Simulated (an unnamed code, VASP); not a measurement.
**Ca (Ca(100)): VASP beside the unnamed code**

One calculation is typed for both programs; each brings its own data sets and cutoff. How far apart do they land?

Method: plane waves, with VASP 6.6.1 beside it; band structure at LDA, in the unnamed code.

## Step 1: The structure

The cell holds 7 atoms: 7 Ca. Cell: a = 3.946 Å, b = 3.946 Å, c = 34.740 Å, α = 90.0°, β = 90.0°, γ = 90.0°. Vacuum lies along c.

## Step 2: VASP: band structure, LDA

With cell and atoms fixed, the geometry can't cause a difference; cores, projectors, grids and the points listed under the comparison can.

Lines of VASP's logs that name or quote its potential files are left out.

Contents of INCAR:

```
SYSTEM = Ca
PREC = Normal
ENCUT = 300
EDIFF = 1E-06
NELM = 120
ISMEAR = -1
SIGMA = 0.1
LREAL = .FALSE.
ALGO = Fast
GGA = CA
NBANDS = 46
LORBIT = 11
LWAVE = .FALSE.
LCHARG = .TRUE.
IDIPOL = 3
LDIPOL = .TRUE.
DIPOL = 0.5 0.5 0.5
LVHAR = .TRUE.
LVACPOTAV = .TRUE.
LELF = .TRUE.
NEDOS = 1500
```

Contents of POSCAR:

```
Ca
1.0
    3.9456558390      0.0000000000      0.0000000000
    0.0000000000      3.9456558390      0.0000000000
    0.0000000000      0.0000000000     34.7400000000
Ca
7
Direct
    0.0000000000      0.0000000000      0.2590673575
    0.5000000000      0.5000000000      0.3393782383
    0.0000000000      0.0000000000      0.4196891192
    0.5000000000      0.5000000000      0.5000000000
    0.0000000000      0.0000000000      0.5803108808
    0.5000000000      0.5000000000      0.6606217617
    0.0000000000      0.0000000000      0.7409326425
```

Contents of KPOINTS:

```
Automatic mesh
0
Gamma
10 10 1
0 0 0
```

Contents of KPOINTS_OPT:

```
Line mode
14
Line-mode
Reciprocal
  0.50000000   0.50000000   0.00000000 M
  0.00000000   0.00000000   0.00000000 GAMMA

  0.00000000   0.00000000   0.00000000 GAMMA
  0.00000000   0.50000000   0.00000000 X

  0.00000000   0.50000000   0.00000000 X
  0.50000000   0.50000000   0.00000000 M
```

PAW data sets: Ca_pv (LDA family, release 64).

Launch:

```sh
$ mpirun -np 2 vasp_std
```

Numbers of over 12 decimals in the logs are rounded to 6 here.

What it wrote:

```text
[banner, memory and clock lines left out]
running    2 mpi-ranks, on    1 nodes
 distrk:  each k-point on    2 cores,    1 groups
 distr:  one band on    1 cores,    2 groups

 POSCAR found type information on POSCAR Ca
 POSCAR found :  1 types and       7 ions
 LDA part: xc-table for (Slater(with rela. corr.)+CA(PZ))
 , standard interpolation
 POSCAR, INCAR and KPOINTS ok, starting setup
 FFT: planning ... GRIDC
 FFT: planning ... GRID_SOFT
 FFT: planning ... GRID
 WAVECAR not read
 entering main loop
       N       E                     dE             d eps       ncg     rms          rms(c)
DAV:   1     0.528538564935E+03    0.52854E+03   -0.17412E+04  2290   0.114E+03
DAV:   2     0.888342006536E+02   -0.43970E+03   -0.43395E+03  1940   0.414E+02
DAV:   3    -0.650474547634E+01   -0.95339E+02   -0.94020E+02  2602   0.173E+02
DAV:   4    -0.148154550114E+02   -0.83107E+01   -0.82467E+01  2904   0.592E+01
DAV:   5    -0.152815365345E+02   -0.46608E+00   -0.46522E+00  2944   0.149E+01    0.264E+00
RMM:   6    -0.177992330343E+02   -0.25177E+01   -0.36220E+00  2979   0.915E+00    0.536E+00
RMM:   7    -0.144908155105E+02    0.33084E+01   -0.36012E-01  2600   0.568E+00    0.121E+00
RMM:   8    -0.143924414584E+02    0.98374E-01   -0.40914E-01  3209   0.278E+00    0.541E-01
RMM:   9    -0.143868487132E+02    0.55927E-02   -0.11101E-01  3294   0.150E+00    0.275E-01
RMM:  10    -0.143865992755E+02    0.24944E-03   -0.26980E-02  3208   0.798E-01    0.133E-01
RMM:  11    -0.143868146559E+02   -0.21538E-03   -0.15887E-02  3423   0.399E-01    0.889E-02
RMM:  12    -0.143877408853E+02   -0.92623E-03   -0.35890E-03  3268   0.200E-01    0.288E-02
RMM:  13    -0.143881297832E+02   -0.38890E-03   -0.18390E-03  3423   0.108E-01    0.248E-02
RMM:  14    -0.143887850521E+02   -0.65527E-03   -0.62196E-04  3318   0.674E-02    0.105E-02
RMM:  15    -0.143890442849E+02   -0.25923E-03   -0.36529E-04  3250   0.379E-02    0.713E-03
RMM:  16    -0.143892737774E+02   -0.22949E-03   -0.13019E-04  2729   0.241E-02    0.379E-03
RMM:  17    -0.143893386874E+02   -0.64910E-04   -0.68002E-05  2570   0.197E-02    0.292E-03
WARNING in EDDRMM: call to ZHEGV failed, returncode =   6  3     14
WARNING in EDDRMM: call to ZHEGV failed, returncode =   6  3     13
RMM:  18    -0.143893757906E+02   -0.37103E-04   -0.23404E-05  2489   0.117E-02    0.242E-03
RMM:  19    -0.143893908876E+02   -0.15097E-04   -0.96429E-06  2448   0.126E-02    0.144E-03
RMM:  20    -0.143893962556E+02   -0.53681E-05   -0.53484E-06  2337   0.741E-03    0.994E-04
RMM:  21    -0.143894006128E+02   -0.43572E-05   -0.17707E-06  2177   0.634E-03    0.550E-04
RMM:  22    -0.143894042034E+02   -0.35906E-05   -0.12018E-06  2127   0.682E-03    0.436E-04
RMM:  23    -0.143894074811E+02   -0.32776E-05   -0.68775E-07  2045   0.521E-03    0.226E-04
RMM:  24    -0.143894090358E+02   -0.15547E-05   -0.54143E-07  1969   0.470E-03    0.245E-04
RMM:  25    -0.143894094786E+02   -0.44278E-06   -0.26811E-07  1890   0.425E-03
|                                                                             |
|           W    W    AA    RRRRR   N    N  II  N    N   GGGG   !!!           |
|           W    W   A  A   R    R  NN   N  II  NN   N  G    G  !!!           |
|           W    W  A    A  R    R  N N  N  II  N N  N  G       !!!           |
|           W WW W  AAAAAA  RRRRR   N  N N  II  N  N N  G  GGG   !            |
|           WW  WW  A    A  R   R   N   NN  II  N   NN  G    G                |
|           W    W  A    A  R    R  N    N  II  N    N   GGGG   !!!           |
|                                                                             |
|     Did not find any points to average over, which means that no vacuum     |
|     field-free region was found. Please increase the size of  your cell     |
|     in the dimension of the dipole correction to obtain accurate            |
|     workfunction values.                                                    |
|                                                                             |

   1 F= -.14389409E+02 E0= -.14240815E+02  d E =-.297189E+00
 Start KPOINTS_OPT (optional k-point list driver)
k-point batch [1-21\42]
       N       E                     dE             ncg
DAV:   1    -0.930488502047E+04   -0.20446E+05     2218
DAV:   2    -0.186644241376E+05   -0.93595E+04     1932
DAV:   3    -0.207480459560E+05   -0.20836E+04     2410
DAV:   4    -0.209277903075E+05   -0.17974E+03     2808
DAV:   5    -0.209401343090E+05   -0.12344E+02     3064
DAV:   6    -0.209405548241E+05   -0.42052E+00     3280
DAV:   7    -0.209405705155E+05   -0.15691E-01     3224
DAV:   8    -0.209405717465E+05   -0.12309E-02     3376
DAV:   9    -0.209405718203E+05   -0.73844E-04     3216
DAV:  10    -0.209405718255E+05   -0.52308E-05     2200
DAV:  11    -0.209405718263E+05   -0.72717E-06     1728
k-point batch [22-42\42]
       N       E                     dE             ncg
DAV:   1    -0.974940478367E+04   -0.33488E+05     2258
DAV:   2    -0.186199435789E+05   -0.88705E+04     1940
DAV:   3    -0.205619912639E+05   -0.19420E+04     2636
DAV:   4    -0.207285122083E+05   -0.16652E+03     2808
DAV:   5    -0.207391137488E+05   -0.10602E+02     3080
DAV:   6    -0.207394346668E+05   -0.32092E+00     3232
DAV:   7    -0.207394471743E+05   -0.12508E-01     3264
DAV:   8    -0.207394480821E+05   -0.90784E-03     3288
DAV:   9    -0.207394481510E+05   -0.68846E-04     3240
DAV:  10    -0.207394481554E+05   -0.44115E-05     2032
DAV:  11    -0.207394481560E+05   -0.67692E-06     1680
```

From OUTCAR (step 2):

```text
ion  position               nearest neighbor table
   1  0.000  0.000  0.259-   2 3.95   2 3.95   2 3.95   2 3.95
   2  0.500  0.500  0.339-   1 3.95   1 3.95   1 3.95   1 3.95   3 3.95   3 3.95   3 3.95   3 3.95

  LATTYP: Found a simple tetragonal cell.
 ALAT       =     3.9456558390
 C/A-ratio  =     8.8046199206

 Subroutine GETGRP returns: Found 16 space group operations
 (whereof 16 operations were pure point group operations)

The static configuration has the point symmetry D_4h.

 Found     21 irreducible k-points:

   k-points           NKPTS =     21   k-points in BZ     NKDIM =     21   number of bands    NBANDS=     46

   dimension x,y,z NGX =    18 NGY =   18 NGZ =  150
   dimension x,y,z NGXF=    36 NGYF=   36 NGZF=  300

   ENCUT  =  300.0 eV  22.05 Ry    4.70 a.u.   5.57  5.57 49.06*2*pi/ulx,y,z

   NELECT =      56.0000    total number of electrons

 k-points in reciprocal lattice and weights: Automatic mesh
   0.00000000  0.00000000  0.00000000       0.010
   0.10000000  0.00000000  0.00000000       0.040
   0.20000000  0.00000000  0.00000000       0.040
   0.30000000  0.00000000  0.00000000       0.040
   0.40000000  0.00000000  0.00000000       0.040
   0.50000000  0.00000000  0.00000000       0.020
   0.10000000  0.10000000  0.00000000       0.040
   0.20000000  0.10000000  0.00000000       0.080
   0.30000000  0.10000000  0.00000000       0.080
[...]
0.50000000  0.40000000  0.00000000       0.040
   0.50000000  0.50000000  0.00000000       0.010

 dipolmoment           0.000000      0.000000     -0.000000 electrons x Angstroem

 average (electrostatic) potential at core
       1 -52.1342       2 -51.4924       3 -51.5409       4 -51.5387       5 -51.5409
       6 -51.4924       7 -52.1342

 E-fermi :  -0.1221

 k-point     1 :       0.0000    0.0000    0.0000
  band No.  band energies     occupation
    ...
     24      -3.3443      2.00000
     25      -2.7901      2.00000
     26      -2.1229      2.00000
     27      -1.4314      2.00000
     28      -0.8467      1.99858
     29       0.3267      0.02224
     30       0.3523      0.01725
     31       0.4150      0.00925
     32       0.4903      0.00437
     33       0.6674      0.00075
    ...

 k-point     2 :       0.1000    0.0000    0.0000
  band No.  band energies     occupation
    ...
     24      -3.2393      2.00000
     25      -2.6892      2.00000
     26      -2.0263      2.00000
     27      -1.3386      1.99999
     28      -0.7560      1.99647
     29       0.3639      0.01538
     30       0.3815      0.01292
     31       0.4295      0.00801
     32       0.4896      0.00440
     33       0.6594      0.00081
    ...

 k-point     3 :       0.2000    0.0000    0.0000
  band No.  band energies     occupation
    ...
     24      -2.9333      2.00000
     25      -2.3974      2.00000
     26      -1.7503      2.00000
     27      -1.0763      1.99986
     28      -0.5007      1.95563
     29       0.2902      0.03188
     30       0.3697      0.01451
     31       0.4711      0.00529
     32       0.5486      0.00244
     33       0.5588      0.00220
    ...

  Total       -4.5715121     -4.5715121     -3.9308886      0.0000000      0.0000000      0.0000000
  in kB      -13.5426058    -13.5426058    -11.6448287      0.0000000      0.0000000      0.0000000
  external PRESSURE =     -12.9100135 kB  Pullay stress =       0.0000000 kB

  energy-cutoff  :      300.00
  volume of cell :      540.84
      direct lattice vectors                 reciprocal lattice vectors
     3.945655839  0.000000000  0.000000000     0.253443291  0.000000000  0.000000000
     0.000000000  3.945655839  0.000000000     0.000000000  0.253443291  0.000000000
     0.000000000  0.000000000 34.740000000     0.000000000  0.000000000  0.028785262

 POSITION                                       TOTAL-FORCE (eV/Angst)
 -----------------------------------------------------------------------------------
      0.00000      0.00000      9.00000        -0.000000     -0.000000      0.288754
      1.97283      1.97283     11.79000        -0.000000     -0.000000     -0.086597
      0.00000      0.00000     14.58000        -0.000000      0.000000     -0.001452
      1.97283      1.97283     17.37000        -0.000000     -0.000000      0.000000
      0.00000      0.00000     20.16000         0.000000     -0.000000      0.001452
      1.97283      1.97283     22.95000        -0.000000     -0.000000      0.086597
      0.00000      0.00000     25.74000         0.000000      0.000000     -0.288754
 -----------------------------------------------------------------------------------
    total drift:                                0.000000      0.000000     -0.000000

  FREE ENERGIE OF THE ION-ELECTRON SYSTEM (eV)
  ---------------------------------------------------
  free  energy   TOTEN  =       -14.3894094786 eV

  energy  without entropy=      -14.0922208768  energy(sigma->0) =      -14.24081518

 vacuum level on the upper side and lower side of the slab         2.784         2.784

 total charge
# of ion       s       p       d       tot
------------------------------------------
    1        0.356   6.071   0.217   6.644
    2        0.334   6.095   0.266   6.696
    3        0.337   6.097   0.260   6.694
    4        0.337   6.097   0.260   6.694
    5        0.337   6.097   0.260   6.694
    6        0.334   6.095   0.266   6.696
    7        0.356   6.071   0.217   6.644
--------------------------------------------------
tot          2.392  42.624   1.746  46.762

[... 3 further parts left out ...]
```

(Part 1 of 2 ends here.)

[Lines on the potential files, build, host, timing and source positions are cut from VASP's logs without a mark.]

[Logs are printed without paths, hosts, clocks, repeated set-up lines and the standing remarks that a program may print on its own settings, such as how far it seeks lower states.]

[Hosts, paths, dates, database ids (printed as entryN), source tags and the programs' standing remarks are cut or masked in the printed files.]
